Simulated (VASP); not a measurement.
# ZnHg2 (P-1) in VASP: reference runs

Reference runs on ZnHg2: the cell as given.

Program: VASP 6.6.1. These are calculated values, not measurements. Logs are shortened: lines on timing, memory, paths and dates and some standing lists are left out, and cuts for length are marked.

## Step 1: The crystal as given

The typed cell holds 3 atoms: a = 3.645 Å, b = 3.646 Å, c = 5.875 Å, α = 83.27°, β = 84.05°, γ = 60.22°.

The cell was built by a generator and needn't be a form met in nature.

## Step 2: Single point, PBE

File INCAR:

```
SYSTEM = ZnHg2
PREC     = Accurate       ! precision mode
ENCUT    = 520            ! plane-wave cutoff, eV
EDIFF    = 1E-7           ! SCF threshold, eV
ISMEAR   = -1             ! smearing method
SIGMA    = 0.05           ! smearing width, eV
LREAL    = .False.        ! projectors in reciprocal space
LASPH    = .True.         ! aspherical terms in the spheres
NELM     = 100            ! most SCF steps
ALGO     = Normal         ! electronic algorithm
ISIF     = 2              ! what is computed and relaxed
LWAVE    = .False.        ! write WAVECAR
LCHARG   = .True.         ! write CHGCAR
GGA      = PE             ! functional
LELF     = .True.         ! ELF
LVHAR    = .True.       
NBANDS   = 25             ! bands
```

File KPOINTS:

```
regular mesh
0
Gamma
  8 8 5
  0 0 0
```

File POSCAR:

```
ZnHg2
1.0
    3.6452419600      0.0000000000      0.0000000000
    1.8106875600      3.1640344600      0.0000000000
    0.6091820000      0.4451605700      5.8260216200
Zn Hg
1 2
Direct
    0.5000000000      0.5000000000      0.0000000000
    0.8118454200      0.8000375000      0.2330702200
    0.1881545800      0.1999625000      0.7669297800
```

Potentials or basis: VASP PAW PBE potentials, release 64 (Zn, Hg).

Started as:

```console
$ cat potpaw_PBE.64/Zn/POTCAR potpaw_PBE.64/Hg/POTCAR > POTCAR
$ mpirun -np 1 vasp_std > vasp.out
```

OUTCAR:

```text
SYSTEM = ZnHg2
   PREC = Accurate
   ENCUT = 520
   EDIFF = 1E-7
   ISMEAR = -1
   LREAL = .False.
   LASPH = .True.
   NELM = 100
   ISIF = 2
   GGA = PE

 ion  position               nearest neighbor table
   1  0.500  0.500  0.000-   2 2.50   3 2.50   3 2.51   2 2.51   2 2.51   3 2.51
   2  0.812  0.800  0.233-   1 2.50   1 2.51   1 2.51   3 3.43   3 3.44   3 3.44   3 3.58   3 3.66

   3  0.188  0.200  0.767-   1 2.50   1 2.51   1 2.51   2 3.43   2 3.44   2 3.44   2 3.58   2 3.66

  LATTYP: Found a triclinic cell.
 ALAT       =     3.6455045610
 B/A-ratio  =     2.4168050003
 C/A-ratio  =     4.4220186499
 COS(alpha) =     0.0009749616
 COS(beta)  =     0.6500702550
 COS(gamma) =     0.7493430274

  Lattice vectors:

 A1 = (  -1.8106875600,  -3.1640344600,   0.0000000000)
 A2 = (  -3.0121931200,  -5.8829083500,   5.8260216200)
 A3 = (  -8.4849810800,  -7.2183900600, -11.6520432400)

Analysis of symmetry for initial positions (statically):
=====================================================================
 Subroutine PRICEL returns:
 Original cell was already a primitive cell.

 Routine SETGRP: Setting up the symmetry group for a
 triclinic supercell.

 Subroutine GETGRP returns: Found  2 space group operations
 (whereof  2 operations were pure point group operations)
 out of a pool of  2 trial point group operations.

The static configuration has the point symmetry S_2 .

Analysis of symmetry for dynamics (positions and initial velocities):
=====================================================================
 Subroutine PRICEL returns:
 Original cell was already a primitive cell.

 Routine SETGRP: Setting up the symmetry group for a
 triclinic supercell.

 Subroutine GETGRP returns: Found  2 space group operations
 (whereof  2 operations were pure point group operations)
 out of a pool of  2 trial point group operations.

The dynamic configuration has the point symmetry S_2 .

 Subroutine INISYM returns: Found  2 space group operations
 (whereof  2 operations are pure point group operations),
 and found     1 'primitive' translations

----------------------------------------------------------------------------------------

                                     Primitive cell

  volume of cell :      67.1954

  direct lattice vectors                    reciprocal lattice vectors
     3.645241960  0.000000000  0.000000000     0.274330212 -0.156991433 -0.016689027
     1.810687560  3.164034460  0.000000000     0.000000000  0.316052184 -0.024149236
     0.609182000  0.445160570  5.826021620     0.000000000  0.000000000  0.171643716

  length of vectors
     3.645241960  3.645504561  5.874674336     0.316515243  0.316973451  0.171643716

  position of ions in fractional coordinates (direct lattice)
     0.500000000  0.500000000  0.000000000
     0.811845420  0.800037500  0.233070220
     0.188154580  0.199962500  0.766929780

  ion indices of the primitive-cell ions
   primitive index   ion index
                 1           1
                 2           2
                 3           3

----------------------------------------------------------------------------------------

 KPOINTS: regular mesh

Automatic generation of k-mesh.
 Grid dimensions read from file:
 generate k-points for:    8    8    5

 Generating k-lattice:

  Cartesian coordinates                     Fractional coordinates (reciprocal lattice)
     0.034291277 -0.019623929 -0.002086128     0.125000000  0.000000000  0.000000000
     0.000000000  0.039506523 -0.003018654     0.000000000  0.125000000  0.000000000
     0.000000000  0.000000000  0.034328743     0.000000000  0.000000000  0.200000000

  Length of vectors
     0.039564405  0.039621681  0.034328743

  Shift w.r.t. Gamma in fractional coordinates (k-lattice)
     0.000000000  0.000000000  0.000000000

 Subroutine IBZKPT returns following result:
 ===========================================

 Found    162 irreducible k-points:

 Following reciprocal coordinates:
            Coordinates               Weight
  0.000000  0.000000  0.000000      1.000000
  0.125000 -0.000000 -0.000000      2.000000
  0.250000 -0.000000 -0.000000      2.000000
  0.375000 -0.000000 -0.000000      2.000000
  0.500000 -0.000000 -0.000000      1.000000
  0.000000  0.125000  0.000000      2.000000
[... 16 lines left out ...]
  0.125000  0.375000  0.000000      2.000000
  0.250000  0.375000 -0.000000      2.000000
 [... further k-points ...]
   k-points           NKPTS =    162   k-points in BZ     NKDIM =    162   number of bands    NBANDS=     25
   number of dos      NEDOS =    301   number of ions     NIONS =      3
   total plane-waves  NPLWV =  37632
   dimension x,y,z NGX =    28 NGY =   28 NGZ =   48
   dimension x,y,z NGXF=    56 NGYF=   56 NGZF=   96
   ions per type =               1   2
   NGX,Y,Z   is equivalent  to a cutoff of  12.77, 12.77, 13.58 a.u.
   NGXF,Y,Z  is equivalent  to a cutoff of  25.54, 25.54, 27.17 a.u.
 SYSTEM =  ZnHg2
   PREC   = accura    normal or accurate (medium, high low for compatibility)
   ISTART =      0    job   : 0-new  1-cont  2-samecut
   ICHARG =      2    charge: 1-file 2-atom 10-const
   ISPIN  =      1    spin polarized calculation?
   LNONCOLLINEAR =      F non collinear calculations
   LSORBIT =      F    spin-orbit coupling
   LASPH  =      T    aspherical Exc in radial PAW
   ENCUT  =  520.0 eV  38.22 Ry    6.18 a.u.   6.78  6.78 10.92*2*pi/ulx,y,z
   NELM   =    100;   NELMIN=  2; NELMDL= -5     # of ELM steps
   EDIFF  = 0.1E-06   stopping-criterion for ELM
   LREAL  =      F    real-space projection
   EDIFFG = 0.1E-05   stopping-criterion for IOM
   NSW    =      0    number of steps for IOM
   IBRION =     -1    ionic relax: 0-MD 1-quasi-New 2-CG
   NFREE  =      0    steps in history (QN), initial steepest desc. (CG)
   ISIF   =      2    stress and relaxation
   ISYM   =      2    0-nonsym 1-usesym 2-fastsym
   POTIM  = 0.5000    time-step for ionic-motion
   TEBEG  =    0.0;   TEEND  =   0.0 temperature during run
   PSTRESS=    0.0 pullay stress
   NELECT =      36.0000    total number of electrons
   NUPDOWN=      -1.0000    fix difference up-down
   EMIN   =  10.00;   EMAX   =-10.00  energy-range for DOS
   EFERMI =   0.00;   METHOD = LEGACY
   ISMEAR =    -1;   SIGMA  =   0.05  broadening in eV -4-tet -1-fermi 0-gaus
   EFERMI_NEDOS =   21; number of points for ismear=-14 and -15
   IALGO  =     38    algorithm
   IMIX   =      4    mixing-type and parameters
     AMIX     =   0.40;   BMIX     =  1.00
     AMIX_MAG =   1.60;   BMIX_MAG =  1.00
  volume/ion in A,a.u.               =      22.40       151.15
  Fermi-wavevector in a.u.,A,eV,Ry     =   1.329625  2.512627 24.053769  1.767902
  Thomas-Fermi vector in A             =   2.458773
   LORBIT       =      0    0 simple, 1 ext, 2 COOP (PROOUT), +10 PAW based schemes
   GGA     = PE    functional components
   LHFCALC =     F    Hartree Fock is set to
   AEXX    =    0.0000 exact exchange contribution
   IVDW    =     0    specifies the selected vdW correction
   LEPSILON=     F    determine dielectric tensor
   LRPA    =     F    only Hartree local field effects (RPA)
 non-spin polarized calculation
  energy-cutoff  :      520.00
  volume of cell :       67.20
 maximum number of plane-waves:      1824
   NGX = 13   NGY = 13   NGZ = 21

 number of electron      35.9999989 magnetization

 Free energy of the ion-electron system (eV)
  ---------------------------------------------------
  ext. energy  EPLUGINS =         0.00000000
  ---------------------------------------------------
  free energy    TOTEN  =         0.01220477 eV

  energy without entropy =        0.02650272  energy(sigma->0) =        0.01935374

 E-fermi :   2.4240     XC(G=0): -10.4454

 val. band max:        2.4221727361   @ k =   0.3750   0.5000   0.2000
 cond. band min:       2.4240521033   @ k =   0.2500   0.3750  -0.0000
 fundamental gap:      0.0018793672
 Fermi energy:         2.4240378532

 k-point     1 :       0.0000    0.0000    0.0000
  band No.  band energies     occupation
      1      -7.4319      2.00000
      2      -6.4051      2.00000
      3      -6.3898      2.00000
      4      -5.9798      2.00000
      5      -5.9657      2.00000
      6      -5.8799      2.00000
[... 17 lines left out ...]
     24      11.5406      0.00000
     25      13.0024      0.00000

 k-point     2 :       0.1250   -0.0000   -0.0000
  band No.  band energies     occupation
      1      -7.2198      2.00000
      2      -6.3628      2.00000
      3      -6.3508      2.00000
      4      -6.0462      2.00000
      5      -5.8951      2.00000
      6      -5.8368      2.00000
[... 17 lines left out ...]
     24      12.4689      0.00000
     25      13.3754      0.00000

 k-point     3 :       0.2500   -0.0000   -0.0000
  band No.  band energies     occupation
      1      -6.7233      2.00000
      2      -6.2843      2.00000
      3      -6.1908      2.00000
      4      -6.1545      2.00000
      5      -5.7347      2.00000
      6      -5.6812      2.00000
[... 17 lines left out ...]
     24      11.0968      0.00000
     25      12.7741      0.00000

 k-point     4 :       0.3750   -0.0000   -0.0000
  band No.  band energies     occupation
      1      -6.3972      2.00000
      2      -6.2181      2.00000
      3      -6.1914      2.00000
      4      -5.9519      2.00000
      5      -5.6142      2.00000
      6      -5.4326      2.00000
[... 17 lines left out ...]
     24      10.2929      0.00000
     25      12.6359      0.00000
[... 477 lines left out ...]
 k-point    22 :       0.0000    0.3750    0.0000
  band No.  band energies     occupation
      1      -6.4026      2.00000
      2      -6.2237      2.00000
      3      -6.1964      2.00000
      4      -5.9437      2.00000
      5      -5.6076      2.00000
      6      -5.4331      2.00000
[... 17 lines left out ...]
     24      10.4151      0.00000
     25      12.7252      0.00000

 k-point    23 :       0.1250    0.3750    0.0000
  band No.  band energies     occupation
      1      -6.4688      2.00000
      2      -6.2210      2.00000
      3      -6.1445      2.00000
      4      -6.0240      2.00000
      5      -5.8014      2.00000
      6      -5.4643      2.00000
[... 17 lines left out ...]
     24      11.2952      0.00000
     25      12.4210      0.00000

 k-point    24 :       0.2500    0.3750   -0.0000
  band No.  band energies     occupation
      1      -6.4750      2.00000
      2      -6.2153      2.00000
      3      -6.1610      2.00000
      4      -6.0241      2.00000
      5      -5.8093      2.00000
      6      -5.4834      2.00000
[... 17 lines left out ...]
     24      10.9136      0.00000
     25      12.0779      0.00000

 [... further k-points ...]

------------------------ aborting loop because EDIFF is reached ----------------------------------------

  FORCE on cell =-STRESS in cart. coord.  units (eV):
  Direction    XX          YY          ZZ          XY          YZ          ZX
  --------------------------------------------------------------------------------------
  -------------------------------------------------------------------------------------
  Total        6.8023053      6.5964148      4.9693663      0.0681288      0.2030377      0.1244107
  in kB      162.1911089    157.2819487    118.4873372      1.6244322      4.8411392      2.9663920
  external PRESSURE =     145.9867983 kB  Pullay stress =       0.0000000 kB

 VOLUME and BASIS-vectors are now :
 -----------------------------------------------------------------------------
  energy-cutoff  :      520.00
  volume of cell :       67.20
      direct lattice vectors                 reciprocal lattice vectors
     3.645241960  0.000000000  0.000000000     0.274330212 -0.156991433 -0.016689027
     1.810687560  3.164034460  0.000000000     0.000000000  0.316052184 -0.024149236
     0.609182000  0.445160570  5.826021620     0.000000000  0.000000000  0.171643716

 POSITION                                       TOTAL-FORCE (eV/Angst)
 -----------------------------------------------------------------------------------
      2.72796      1.58202      0.00000         0.000000     -0.000000      0.000000
      4.54997      2.63510      1.35787         0.018725      0.028783      2.535027
      1.51514      0.97410      4.46815        -0.018725     -0.028783     -2.535027
 -----------------------------------------------------------------------------------
    total drift:                                0.000000      0.000000      0.000000

  FREE ENERGIE OF THE ION-ELECTRON SYSTEM (eV)
  ---------------------------------------------------
  free  energy   TOTEN  =         0.0122047685 eV

  energy  without entropy=        0.0265027169  energy(sigma->0) =        0.01935374
```

Run time: 1.8 min. Hardware: 1 thread of Intel Xeon 6975P-C (Granite Rapids), shared host; peak memory 0.37 GiB.

What came out:

| Property | Result |
| --- | --- |
| Free energy | 0.0122 eV |
| Pressure | 14.6 GPa |
| Largest force | 2.535 eV/Å |
| Band gap on the k mesh | none (metal or under the smearing width) |

Forces in eV/Å, atoms in the order of the input:
```
Zn   0.000  0.000  0.000
Hg   0.019  0.029  2.535
Hg  -0.019 -0.029 -2.535
```

Stress tensor (GPa, compression positive):
```
16.22  0.16  0.30
 0.16 15.73  0.48
 0.30  0.48 11.85
```

Caveat: forces of over 1 eV/Å show positions far from the minimum, so gaps and moduli don't describe the material at rest.
